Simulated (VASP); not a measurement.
All values below come from LDA (Ceperley-Alder, Perdew-Zunger), VASP's LDA PAW potentials (set 64) (plane waves; VASP).

VASP input:

### POSCAR
```
MgSe
5.3831930
  0.0000000000   0.4999999663   0.4999999663
  0.4999999663   0.0000000000   0.4999999663
  0.4999999663   0.4999999663   0.0000000000
Mg Se
1 1
Cart
  0.0000000000   0.0000000000   0.0000000000
  0.4999999663   0.4999999663   0.4999999663
```

File KPOINTS:
```
Automatic mesh
0
Gamma
15 15 15
0 0 0
```

INCAR:
```
SYSTEM = MgSe
PREC = Accurate
ENCUT = 400
EDIFF = 1E-7
NELM = 100
ALGO = Normal
LREAL = .FALSE.
LASPH = .TRUE.
ISMEAR = 0
SIGMA = 0.01
LMAXMIX = 4
LWAVE = .FALSE.
LCHARG = .FALSE.
LOPTICS = .TRUE.
NBANDS = 24
NEDOS = 1001
CSHIFT = 0.1
```

POTCAR, in this order: Mg Se (LDA.64 set). Program: vasp_std.

Output of the run:

OSZICAR:
```
       N       E                     dE             d eps       ncg     rms          rms(c)
DAV:   1     0.180776996996E+02    0.18078E+02   -0.26331E+03  6120   0.215E+02
DAV:   2    -0.807582269481E+01   -0.26154E+02   -0.24959E+02  7440   0.581E+01
DAV:   3    -0.892837316950E+01   -0.85255E+00   -0.85005E+00  7336   0.964E+00
DAV:   4    -0.893087129037E+01   -0.24981E-02   -0.24981E-02  6616   0.566E-01
DAV:   5    -0.893088068338E+01   -0.93930E-05   -0.93930E-05  7448   0.342E-02    0.315E+00
DAV:   6    -0.865456223976E+01    0.27632E+00   -0.31746E-01  6672   0.118E+00    0.200E+00
DAV:   7    -0.860510651558E+01    0.49456E-01   -0.13047E-01  7296   0.814E-01    0.939E-01
DAV:   8    -0.860180205009E+01    0.33045E-02   -0.64031E-03  6712   0.239E-01    0.213E-01
DAV:   9    -0.860173263074E+01    0.69419E-04   -0.23405E-04  7200   0.421E-02    0.974E-02
DAV:  10    -0.860172896188E+01    0.36689E-05   -0.26336E-05  7072   0.131E-02    0.456E-02
DAV:  11    -0.860172776048E+01    0.12014E-05   -0.14847E-06  7040   0.331E-03    0.748E-03
DAV:  12    -0.860172772422E+01    0.36255E-07   -0.19390E-07  7248   0.117E-03
   1 F= -.86017277E+01 E0= -.86017277E+01  d E =-.327523E-15
 imaginary and real dielectric function
```

OUTCAR:
```
------------------------ aborting loop because EDIFF is reached ----------------------------------------
  FORCE on cell =-STRESS in cart. coord.  units (eV):
  Direction    XX          YY          ZZ          XY          YZ          ZX
  --------------------------------------------------------------------------------------
  Total       -0.0011314     -0.0011314     -0.0011314      0.0000000      0.0000000      0.0000000
  in kB       -0.0464811     -0.0464811     -0.0464811      0.0000000      0.0000000      0.0000000
  external PRESSURE =      -0.0464811 kB  Pullay stress =       0.0000000 kB
  volume of cell :       39.00
      direct lattice vectors                 reciprocal lattice vectors
     0.000000000  2.691596319  2.691596319    -0.185763369  0.185763369  0.185763369
     2.691596319  0.000000000  2.691596319     0.185763369 -0.185763369  0.185763369
     2.691596319  2.691596319  0.000000000     0.185763369  0.185763369 -0.185763369
 POSITION                                       TOTAL-FORCE (eV/Angst)
 -----------------------------------------------------------------------------------
      0.00000      0.00000      0.00000         0.000000      0.000000      0.000000
      2.69160      2.69160      2.69160        -0.000000     -0.000000     -0.000000
 -----------------------------------------------------------------------------------
    total drift:                                0.000000      0.000000      0.000000
  FREE ENERGIE OF THE ION-ELECTRON SYSTEM (eV)
  ---------------------------------------------------
  free  energy   TOTEN  =        -8.6017277242 eV

  energy  without entropy=       -8.6017277242  energy(sigma->0) =       -8.60172772

 plasma frequency squared (from intraband transitions) (eV^2)
  --------------------------------------------------------------------------------------
       0.000      -0.000      -0.000
      -0.000       0.000       0.000
      -0.000       0.000       0.000

 plasma frequency squared (from interband transitions, int dw w eps(2)(w)) (eV^2)
  --------------------------------------------------------------------------------------
     275.000       0.000      -0.000      -0.000      -0.000      -0.000
      -0.000       0.000     275.000       0.000       0.000      -0.000
      -0.000       0.000       0.000       0.000     275.000       0.000
```
(Selected blocks of OUTCAR.)

OUTCAR:
```
 val. band max:        3.4996485938   @ k =   0.0000   0.0000   0.0000

 cond. band min:       5.2580041696   @ k =   0.4667   0.4667   0.0000


 Fermi energy:         3.5480756431

 k-point     1 :       0.0000    0.0000    0.0000
  band No.  band energies     occupation
      1      -9.6837      2.00000
      2       3.4996      2.00000
      3       3.4996      2.00000
      4       3.4996      2.00000
      5       6.1571      0.00000
      6      10.8444      0.00000
      7      10.8444      0.00000
      8      10.8444      0.00000
      9      13.5052      0.00000
     10      13.5052      0.00000
     11      14.4270      0.00000
     12      14.7794      0.00000
     13      14.7794      0.00000
     14      14.7794      0.00000
     15      21.9015      0.00000
     16      30.3257      0.00000
     17      30.3257      0.00000
     18      30.3257      0.00000
     19      33.4641      0.00000
     20      33.4641      0.00000
     21      33.4641      0.00000
     22      34.5469      0.00000
     23      34.5469      0.00000
     24      34.5469      0.00000

 k-point     2 :       0.0667    0.0000    0.0000
  band No.  band energies     occupation
      1      -9.6426      2.00000
      2       3.0371      2.00000
      3       3.4665      2.00000
      4       3.4665      2.00000
      5       6.5490      0.00000
      6      10.6959      0.00000
      7      10.9389      0.00000
      8      10.9389      0.00000
      9      12.9878      0.00000
     10      12.9878      0.00000
     11      14.5911      0.00000
     12      14.9467      0.00000
     13      15.4791      0.00000
     14      15.4791      0.00000
     15      22.1423      0.00000
     16      29.6184      0.00000
     17      29.6184      0.00000
     18      29.6208      0.00000
     19      33.1873      0.00000
     20      33.1873      0.00000
     21      33.9201      0.00000
     22      33.9201      0.00000
     23      33.9773      0.00000
     24      34.6115      0.00000
...
```

The structure comes from a computed database's MgSe entry (Fm-3m); how it stands against other phases isn't given here. It was relaxed first.
